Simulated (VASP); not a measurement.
# AcN (Pm-3m) in VASP: notebook

Runs on AcN. Level: PBE. Tasks: single point.

Program: VASP 6.6.1. These are calculated values, not measurements. Logs are shortened: lines on timing, memory, paths and dates and some standing lists are left out, and cuts for length are marked.

## (1) The cell of the first run

The structure is cubic, space group Pm-3m (No. 221). The conventional cell has a = 3.299 Å, b = 3.299 Å, c = 3.299 Å, α = 90.00°, β = 90.00°, γ = 90.00°. Within 3.8 Å of Ac (site symmetry m-3m) lie 8 N at 2.86 Å and 6 Ac at 3.30 Å. N (site symmetry m-3m) has 8 Ac at 2.86 Å and 6 N at 3.30 Å within 3.8 Å.

## (2) Single point, PBE (17.96 Å³/atom)

INCAR reads:

```
PREC = Accurate ; ENCUT = 600
EDIFF = 1E-6 ; ISMEAR = 0
SIGMA = 0.05 ; LREAL = F
LASPH = T ; NELM = 200
ALGO = Normal ; ISIF = 2
LWAVE = F ; LCHARG = T
GGA = PE ; LELF = T
LVHAR = T ; NBANDS = 15
GGA_COMPAT = F ; LMAXMIX = 6
```

KPOINTS reads:

```
Automatic mesh
0
Gamma
  6 6 6
```

POSCAR reads:

```
AcN
1.0
    3.2992473342      0.0000000000      0.0000000000
    0.0000000000      3.2992473342      0.0000000000
    0.0000000000      0.0000000000      3.2992473342
Ac N
1 1
Direct
    0.0000000000      0.0000000000      0.0000000000
    0.5000000000      0.5000000000      0.5000000000
```

Potentials or basis: VASP PAW PBE potentials, release 64 (Ac, N).

Run with:

```sh
$ cat potpaw_PBE.64/Ac/POTCAR potpaw_PBE.64/N/POTCAR > POTCAR
$ mpirun -np 1 vasp_std > vasp.out
```

OUTCAR:

```text
PREC = Accurate
   ENCUT = 600
   EDIFF = 1E-6
   ISMEAR = 0
   LREAL = F
   LASPH = T
   NELM = 200
   ISIF = 2
   GGA = PE

 ion  position               nearest neighbor table
   1  0.000  0.000  0.000-
   2  0.500  0.500  0.500-

  LATTYP: Found a simple cubic cell.
 ALAT       =     3.2992473342

  Lattice vectors:

 A1 = (   3.2992473342,   0.0000000000,   0.0000000000)
 A2 = (   0.0000000000,   3.2992473342,   0.0000000000)
 A3 = (   0.0000000000,   0.0000000000,   3.2992473342)

Analysis of symmetry for initial positions (statically):
=====================================================================
 Subroutine PRICEL returns:
 Original cell was already a primitive cell.

 Routine SETGRP: Setting up the symmetry group for a
 simple cubic supercell.

 Subroutine GETGRP returns: Found 48 space group operations
 (whereof 48 operations were pure point group operations)
 out of a pool of 48 trial point group operations.

The static configuration has the point symmetry O_h .

Analysis of symmetry for dynamics (positions and initial velocities):
=====================================================================
 Subroutine PRICEL returns:
 Original cell was already a primitive cell.

 Routine SETGRP: Setting up the symmetry group for a
 simple cubic supercell.

 Subroutine GETGRP returns: Found 48 space group operations
 (whereof 48 operations were pure point group operations)
 out of a pool of 48 trial point group operations.

The dynamic configuration has the point symmetry O_h .

 Subroutine INISYM returns: Found 48 space group operations
 (whereof 48 operations are pure point group operations),
 and found     1 'primitive' translations

----------------------------------------------------------------------------------------

                                     Primitive cell

  volume of cell :      35.9124

  direct lattice vectors                    reciprocal lattice vectors
     3.299247334  0.000000000  0.000000000     0.303099434  0.000000000  0.000000000
     0.000000000  3.299247334  0.000000000     0.000000000  0.303099434  0.000000000
     0.000000000  0.000000000  3.299247334     0.000000000  0.000000000  0.303099434

  length of vectors
     3.299247334  3.299247334  3.299247334     0.303099434  0.303099434  0.303099434

  position of ions in fractional coordinates (direct lattice)
     0.000000000  0.000000000  0.000000000
     0.500000000  0.500000000  0.500000000

  ion indices of the primitive-cell ions
   primitive index   ion index
                 1           1
                 2           2

----------------------------------------------------------------------------------------

 KPOINTS: Automatic mesh

Automatic generation of k-mesh.
 Grid dimensions read from file:
 generate k-points for:    6    6    6

 Generating k-lattice:

  Cartesian coordinates                     Fractional coordinates (reciprocal lattice)
     0.050516572  0.000000000  0.000000000     0.166666667  0.000000000  0.000000000
     0.000000000  0.050516572  0.000000000     0.000000000  0.166666667  0.000000000
     0.000000000  0.000000000  0.050516572     0.000000000  0.000000000  0.166666667

  Length of vectors
     0.050516572  0.050516572  0.050516572

  Shift w.r.t. Gamma in fractional coordinates (k-lattice)
     0.000000000  0.000000000  0.000000000

 Subroutine IBZKPT returns following result:
 ===========================================

 Found     20 irreducible k-points:

 Following reciprocal coordinates:
            Coordinates               Weight
  0.000000  0.000000  0.000000      1.000000
  0.166667  0.000000  0.000000      6.000000
  0.333333  0.000000  0.000000      6.000000
  0.500000  0.000000  0.000000      3.000000
  0.166667  0.166667  0.000000     12.000000
  0.333333  0.166667  0.000000     24.000000
[... 12 lines left out ...]
  0.500000  0.500000  0.333333      6.000000
  0.500000  0.500000  0.500000      1.000000
   k-points           NKPTS =     20   k-points in BZ     NKDIM =     20   number of bands    NBANDS=     15
   number of dos      NEDOS =    301   number of ions     NIONS =      2
   total plane-waves  NPLWV =  21952
   dimension x,y,z NGX =    28 NGY =   28 NGZ =   28
   dimension x,y,z NGXF=    56 NGYF=   56 NGZF=   56
   ions per type =               1   1
   NGX,Y,Z   is equivalent  to a cutoff of  14.11, 14.11, 14.11 a.u.
   NGXF,Y,Z  is equivalent  to a cutoff of  28.22, 28.22, 28.22 a.u.
 SYSTEM =  unknown system
   PREC   = accura    normal or accurate (medium, high low for compatibility)
   ISTART =      0    job   : 0-new  1-cont  2-samecut
   ICHARG =      2    charge: 1-file 2-atom 10-const
   ISPIN  =      1    spin polarized calculation?
   LNONCOLLINEAR =      F non collinear calculations
   LSORBIT =      F    spin-orbit coupling
   LASPH  =      T    aspherical Exc in radial PAW
   ENCUT  =  600.0 eV  44.10 Ry    6.64 a.u.   6.59  6.59  6.59*2*pi/ulx,y,z
   NELM   =    200;   NELMIN=  2; NELMDL= -5     # of ELM steps
   EDIFF  = 0.1E-05   stopping-criterion for ELM
   LREAL  =      F    real-space projection
   EDIFFG = 0.1E-04   stopping-criterion for IOM
   NSW    =      0    number of steps for IOM
   IBRION =     -1    ionic relax: 0-MD 1-quasi-New 2-CG
   NFREE  =      0    steps in history (QN), initial steepest desc. (CG)
   ISIF   =      2    stress and relaxation
   ISYM   =      2    0-nonsym 1-usesym 2-fastsym
   POTIM  = 0.5000    time-step for ionic-motion
   TEBEG  =    0.0;   TEEND  =   0.0 temperature during run
   PSTRESS=    0.0 pullay stress
   NELECT =      16.0000    total number of electrons
   NUPDOWN=      -1.0000    fix difference up-down
   EMIN   =  10.00;   EMAX   =-10.00  energy-range for DOS
   EFERMI =   0.00;   METHOD = LEGACY
   ISMEAR =     0;   SIGMA  =   0.05  broadening in eV -4-tet -1-fermi 0-gaus
   EFERMI_NEDOS =   21; number of points for ismear=-14 and -15
   IALGO  =     38    algorithm
   IMIX   =      4    mixing-type and parameters
     AMIX     =   0.40;   BMIX     =  1.00
     AMIX_MAG =   1.60;   BMIX_MAG =  1.00
  volume/ion in A,a.u.               =      17.96       121.17
  Fermi-wavevector in a.u.,A,eV,Ry     =   1.250355  2.362828 21.271175  1.563387
  Thomas-Fermi vector in A             =   2.384353
   LORBIT       =      0    0 simple, 1 ext, 2 COOP (PROOUT), +10 PAW based schemes
   GGA     = PE    functional components
   LHFCALC =     F    Hartree Fock is set to
   AEXX    =    0.0000 exact exchange contribution
   IVDW    =     0    specifies the selected vdW correction
   LEPSILON=     F    determine dielectric tensor
   LRPA    =     F    only Hartree local field effects (RPA)
 non-spin polarized calculation
 Gauss-broadening in eV      SIGMA  =   0.05
  energy-cutoff  :      600.00
  volume of cell :       35.91
 maximum number of plane-waves:      1222
 NGX is ok and might be reduce to    28
   NGX = 13   NGY = 13   NGZ = 13

 number of electron      16.0000000 magnetization

 Free energy of the ion-electron system (eV)
  ---------------------------------------------------
  ext. energy  EPLUGINS =         0.00000000
  ---------------------------------------------------
  free energy    TOTEN  =       -13.35334332 eV

  energy without entropy =      -13.35145203  energy(sigma->0) =      -13.35239768

 E-fermi :   8.2677     XC(G=0): -11.5442

 val. band max:        8.2535963509   @ k =   0.1667   0.0000   0.0000
 cond. band min:       8.5226736956   @ k =   0.0000   0.0000   0.0000
 fundamental gap:      0.2690773447
 Fermi energy:         8.2676781096

 k-point     1 :       0.0000    0.0000    0.0000
  band No.  band energies     occupation
      1     -26.3813      2.00000
      2      -4.8499      2.00000
      3      -4.8499      2.00000
      4      -4.8499      2.00000
      5      -4.0856      2.00000
      6       8.0145      2.00000
      7       8.0145      2.00000
      8       8.5227      0.00000
      9       8.5227      0.00000
     10       8.5227      0.00000
     11      12.1470      0.00000
     12      14.0611      0.00000
     13      14.0611      0.00000
     14      14.0611      0.00000
     15      15.8707      0.00000

 k-point     2 :       0.1667    0.0000    0.0000
  band No.  band energies     occupation
      1     -26.3126      2.00000
      2      -6.3154      2.00000
      3      -4.7483      2.00000
      4      -4.7483      2.00000
      5      -3.0987      2.00000
      6       7.0943      2.00000
      7       8.2299      1.71425
      8       8.2536      1.30959
      9       8.2536      1.30959
     10       9.4985      0.00000
     11      13.5959      0.00000
     12      13.6160      0.00000
     13      14.0293      0.00000
     14      14.0293      0.00000
     15      15.6586      0.00000

 k-point     3 :       0.3333    0.0000    0.0000
  band No.  band energies     occupation
      1     -26.1705      2.00000
      2      -7.8737      2.00000
      3      -4.5348      2.00000
      4      -4.5348      2.00000
      5      -2.2806      2.00000
      6       5.4173      2.00000
      7       7.6735      2.00000
      8       7.6735      2.00000
      9       8.7841      0.00000
     10      12.0672      0.00000
     11      12.5709      0.00000
     12      14.1942      0.00000
     13      14.1942      0.00000
     14      15.0665      0.00000
     15      15.3406      0.00000

 k-point     4 :       0.5000    0.0000    0.0000
  band No.  band energies     occupation
      1     -26.0969      2.00000
      2      -8.4853      2.00000
      3      -4.4223      2.00000
      4      -4.4223      2.00000
      5      -1.9420      2.00000
      6       4.7035      2.00000
      7       7.3699      2.00000
      8       7.3699      2.00000
      9       9.1882      0.00000
     10      11.9447      0.00000
     11      13.4781      0.00000
     12      14.3932      0.00000
     13      14.3932      0.00000
     14      14.6193      0.00000
     15      15.2109      0.00000
[... 235 lines left out ...]
 k-point    18 :       0.5000    0.3333    0.3333
  band No.  band energies     occupation
      1     -25.7009      2.00000
      2      -7.1924      2.00000
      3      -6.4500      2.00000
      4      -6.3268      2.00000
      5      -3.2096      2.00000
      6       4.8862      2.00000
      7       5.5125      2.00000
      8       6.1908      2.00000
      9      13.6841      0.00000
     10      13.6887      0.00000
     11      13.7012      0.00000
     12      14.4732      0.00000
     13      15.0078      0.00000
     14      15.2797      0.00000
     15      15.8145      0.00000

 k-point    19 :       0.5000    0.5000    0.3333
  band No.  band energies     occupation
      1     -25.6330      2.00000
      2      -6.9738      2.00000
      3      -6.9738      2.00000
      4      -6.2464      2.00000
      5      -3.2669      2.00000
      6       4.9944      2.00000
      7       4.9944      2.00000
      8       5.0284      2.00000
      9      14.0039      0.00000
     10      14.4285      0.00000
     11      14.4285      0.00000
     12      14.4992      0.00000
     13      15.4194      0.00000
     14      15.4194      0.00000
     15      15.9956      0.00000

 k-point    20 :       0.5000    0.5000    0.5000
  band No.  band energies     occupation
      1     -25.5657      2.00000
      2      -6.8230      2.00000
      3      -6.8230      2.00000
      4      -6.8230      2.00000
      5      -3.0892      2.00000
      6       4.3653      2.00000
      7       4.3653      2.00000
      8       4.3653      2.00000
      9      14.5681      0.00000
     10      14.5681      0.00000
     11      14.5681      0.00000
     12      15.2884      0.00000
     13      15.9210      0.00000
     14      15.9215      0.00000
     15      15.9330      0.00000

------------------------ aborting loop because EDIFF is reached ----------------------------------------

  FORCE on cell =-STRESS in cart. coord.  units (eV):
  Direction    XX          YY          ZZ          XY          YZ          ZX
  --------------------------------------------------------------------------------------
  -------------------------------------------------------------------------------------
  Total       -0.0083903     -0.0083903     -0.0083903      0.0000000      0.0000000      0.0000000
  in kB       -0.3743225     -0.3743225     -0.3743225      0.0000000      0.0000000      0.0000000
  external PRESSURE =      -0.3743225 kB  Pullay stress =       0.0000000 kB

 VOLUME and BASIS-vectors are now :
 -----------------------------------------------------------------------------
  energy-cutoff  :      600.00
  volume of cell :       35.91
      direct lattice vectors                 reciprocal lattice vectors
     3.299247334  0.000000000  0.000000000     0.303099434  0.000000000  0.000000000
     0.000000000  3.299247334  0.000000000     0.000000000  0.303099434  0.000000000
     0.000000000  0.000000000  3.299247334     0.000000000  0.000000000  0.303099434

 POSITION                                       TOTAL-FORCE (eV/Angst)
 -----------------------------------------------------------------------------------
      0.00000      0.00000      0.00000         0.000000      0.000000      0.000000
      1.64962      1.64962      1.64962         0.000000      0.000000      0.000000
 -----------------------------------------------------------------------------------
    total drift:                                0.000000      0.000000      0.000000

  FREE ENERGIE OF THE ION-ELECTRON SYSTEM (eV)
  ---------------------------------------------------
  free  energy   TOTEN  =       -13.3533433249 eV

  energy  without entropy=      -13.3514520314  energy(sigma->0) =      -13.35239768
```

Run time: 11 s. Hardware: 1 thread of Intel Xeon Platinum 8488C (Sapphire Rapids), shared host; peak memory 0.17 GiB.

Results:

```yaml
Free_energy: -13.3533 eV
Pressure: 0.0 GPa
Band_gap_on_the_k_mesh: zero (bands 8 and 9 overlap by 0.27 eV)
```

Levels at points of the mesh, in eV from the Fermi level:
```csv
k point,band 5,band 6,band 7,band 8,band 9,band 10,band 11,band 12
"(0.00, 0.00, 0.00)",-12.35,-0.25,-0.25,0.26,0.26,0.26,3.88,5.79
"(0.50, 0.00, 0.00)",-10.21,-3.56,-0.90,-0.90,0.92,3.68,5.21,6.13
"(0.50, 0.50, 0.00)",-11.99,-0.80,-0.80,-0.24,1.49,2.83,5.33,5.33
"(0.50, 0.50, 0.50)",-11.36,-3.90,-3.90,-3.90,6.30,6.30,6.30,7.02
```

Caveat: spin-orbit coupling is left out, which moves the levels of the heavy elements.

## (3) Single point, PBE

This run uses another cell than the first one, of 20.79 Å³/atom.

INCAR reads:

```
SYSTEM = AcN
  ALGO = Normal
  EDIFF = 1E-6
  ENCUT = 600
  GGA = PE
  GGA_COMPAT = .False.
  ISIF = 2
  ISMEAR = 0
  LASPH = .True.
  LCHARG = .False.
  LMAXMIX = 6
  LREAL = .False.
  LWAVE = .False.
  NBANDS = 15
  NELM = 200
  PREC = Accurate
  SIGMA = 0.05
```

KPOINTS reads:

```
k-points
0
Gamma
  6 6 6
  0 0 0
```

POSCAR reads:

```
AcN
1.0
    3.4641708532      0.0000000000      0.0000000000
    0.0000000000      3.4641708532      0.0000000000
    0.0000000000      0.0000000000      3.4641708532
Ac N
1 1
Direct
    0.0000000000      0.0000000000      0.0000000000
    0.5000000000      0.5000000000      0.5000000000
```

Potentials or basis: VASP PAW PBE potentials, release 64 (Ac, N).

Run with:

```sh
$ cat potpaw_PBE.64/Ac/POTCAR potpaw_PBE.64/N/POTCAR > POTCAR
$ mpirun -np 1 vasp_std > vasp.out
```

It took 12 s on 1 thread of Intel Xeon Platinum 8488C (Sapphire Rapids), shared host; peak memory 0.17 GiB.

The run converged. Its results:

```yaml
Free_energy: -13.1260 eV
Pressure: -11.5 GPa
Band_gap_on_the_k_mesh: zero (bands 8 and 9 overlap by 0.15 eV)
```

Levels at points of the mesh, in eV from the Fermi level:
| k point | band 4 | band 5 | band 6 | band 7 | band 8 | band 9 | band 10 | band 11 | band 12 | band 13 |
| --- | --- | --- | --- | --- | --- | --- | --- | --- | --- | --- |
| (0.00, 0.00, 0.00) | -13.81 | -12.01 | -0.18 | -0.18 | 0.16 | 0.16 | 0.16 | 2.29 | 5.39 | 5.39 |
| (0.50, 0.00, 0.00) | -13.55 | -10.55 | -3.34 | -0.70 | -0.70 | 0.78 | 3.70 | 4.81 | 5.29 | 5.61 |
| (0.50, 0.50, 0.00) | -13.33 | -11.60 | -0.84 | -0.84 | -0.07 | 1.05 | 2.25 | 4.70 | 4.70 | 5.13 |
| (0.50, 0.50, 0.50) | -15.24 | -11.15 | -3.29 | -3.29 | -3.29 | 5.63 | 5.63 | 5.63 | 6.25 | 6.67 |

Caveat: the cell stands under tension; spin-orbit coupling is left out, which moves the levels of the heavy elements.

(Part 1 of 2 ends here.)

The gap in the log of VASP goes by the Fermi energy; the results here count the filled bands.